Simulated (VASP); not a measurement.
Calculation: PBE GGA, VASP's PBE PAW potentials (set 64) (plane waves; VASP).

The input files of a VASP run:

### KPOINTS
```
K-points
0
gamma
1 1 1
```

**POSCAR**
```
In35P36
1
   12.7007598485     0.0000000000     0.0000000000
   -6.3503799242    10.9991802183     0.0000000000
    0.0000000000     0.0000000000    13.8962633636
In P
35 36
Direct
  0.2222220000   0.1111110000   0.2501000000
  0.1111110000   0.2222220000   0.0001000000
  0.2222220000   0.1111110000   0.7501000000
  0.1111110000   0.2222220000   0.5001000000
  0.2222220000   0.4444440000   0.2501000000
  0.1111110000   0.5555560000   0.0001000000
  0.2222220000   0.4444440000   0.7501000000
  0.1111110000   0.5555560000   0.5001000000
  0.2222220000   0.7777780000   0.2501000000
  0.1111110000   0.8888890000   0.0001000000
  0.2222220000   0.7777780000   0.7501000000
  0.1111110000   0.8888890000   0.5001000000
  0.5555560000   0.1111110000   0.2501000000
  0.4444440000   0.2222220000   0.0001000000
  0.5555560000   0.1111110000   0.7501000000
  0.4444440000   0.2222220000   0.5001000000
  0.5555560000   0.4444440000   0.2501000000
  0.4444440000   0.5555560000   0.0001000000
  0.5555560000   0.4444440000   0.7501000000
  0.5555560000   0.7777780000   0.2501000000
  0.4444440000   0.8888890000   0.0001000000
  0.5555560000   0.7777780000   0.7501000000
  0.4444440000   0.8888890000   0.5001000000
  0.8888890000   0.1111110000   0.2501000000
  0.7777780000   0.2222220000   0.0001000000
  0.8888890000   0.1111110000   0.7501000000
  0.7777780000   0.2222220000   0.5001000000
  0.8888890000   0.4444440000   0.2501000000
  0.7777780000   0.5555560000   0.0001000000
  0.8888890000   0.4444440000   0.7501000000
  0.7777780000   0.5555560000   0.5001000000
  0.8888890000   0.7777780000   0.2501000000
  0.7777780000   0.8888890000   0.0001000000
  0.8888890000   0.7777780000   0.7501000000
  0.7777780000   0.8888890000   0.5001000000
  0.2222220000   0.1111110000   0.4374000000
  0.1111110000   0.2222220000   0.1874000000
  0.2222220000   0.1111110000   0.9374000000
  0.1111110000   0.2222220000   0.6874000000
  0.2175650000   0.4419190000   0.4404750000
  0.1111110000   0.5555560000   0.1874000000
  0.2222220000   0.4444440000   0.9374000000
  0.1111110000   0.5555560000   0.6874000000
  0.2222220000   0.7777780000   0.4374000000
  0.1111110000   0.8888890000   0.1874000000
  0.2222220000   0.7777780000   0.9374000000
  0.1111110000   0.8888890000   0.6874000000
  0.5555560000   0.1111110000   0.4374000000
  0.4444440000   0.2222220000   0.1874000000
  0.5555560000   0.1111110000   0.9374000000
  0.4444440000   0.2222220000   0.6874000000
  0.5533850000   0.4465730000   0.4381630000
  0.4444440000   0.5555560000   0.1874000000
  0.5555560000   0.4444440000   0.9374000000
  0.4403770000   0.5522740000   0.6890940000
  0.5574530000   0.7767340000   0.4370930000
  0.4444440000   0.8888890000   0.1874000000
  0.5555560000   0.7777780000   0.9374000000
  0.4444440000   0.8888890000   0.6874000000
  0.8888890000   0.1111110000   0.4374000000
  0.7777780000   0.2222220000   0.1874000000
  0.8888890000   0.1111110000   0.9374000000
  0.7777780000   0.2222220000   0.6874000000
  0.8888890000   0.4444440000   0.4374000000
  0.7777780000   0.5555560000   0.1874000000
  0.8888890000   0.4444440000   0.9374000000
  0.7777780000   0.5555560000   0.6874000000
  0.8888890000   0.7777780000   0.4374000000
  0.7777780000   0.8888890000   0.1874000000
  0.8888890000   0.7777780000   0.9374000000
  0.7777780000   0.8888890000   0.6874000000
```

### INCAR
```
ALGO=Fast
EDIFF=1E-5
EDIFFG=-0.03
ENCUT=400
GGA=PE
IBRION=2
ISIF=2
ISMEAR=0
ISPIN=2
ISYM=0
LASPH=T
LCHARG=F
LMAXMIX=4
LORBIT=10
LREAL=Auto
LWAVE=F
NELM=100
NELMIN=4
NSW=60
NUPDOWN=1
PREC=Normal
SIGMA=0.05
SYSTEM=In35P36
```

POTCAR, in this order: In P (PBE.64 set). Program: vasp_gam. The INCAR's line for the spin-polarised start is left out here.

Problem. What will the output report for the largest plane-wave count, FFT grid (NGX, NGY, NGZ)?

Solution. 
largest plane-wave count: 17606
FFT grid (NGX, NGY, NGZ): 64 × 64 × 70

The cell is a supercell with a defect, built from a database entry that may be metastable or hypothetical: vac_In.
